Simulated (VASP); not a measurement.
Input:

```xyz
3
Lattice="4.5988 0.0000 0.0000 -2.2994 3.9827 0.0000 0.0000 0.0000 7.1316" Properties=species:S:1:pos:R:3 pbc="T T T"
Pb     0.0000     0.0000     0.0000
I      0.0000     2.6551     1.8678
I      2.2994     1.3276     5.2637
```

These are SCAN meta-GGA, VASP's PBE PAW potentials (set 64) (plane waves; VASP) values and carry that method's errors. Numerical set-up: 400 eV cut-off, 6×6×4 Γ-centred mesh, tetrahedra with Blöchl corrections, potentials Pb_d I.

The cores are frozen, which limits the accuracy of field gradients.

Problem. Give the principal components of the electric field gradient (V/Å²) and the asymmetry η at each nucleus.

Solution. 
| atom | Vxx | Vyy | Vzz | η |
|---|---|---|---|---|
| Pb1 | -10.9 | -10.9 | 21.7 | 0.00 |
| I2 | -1.8 | -1.8 | 3.6 | 0.00 |
| I3 | -1.8 | -1.8 | 3.6 | 0.00 |

The structure comes from a measured PbI2 entry (P-3m1) of the Crystallography Open Database, whose conditions weren't checked. It was relaxed first.
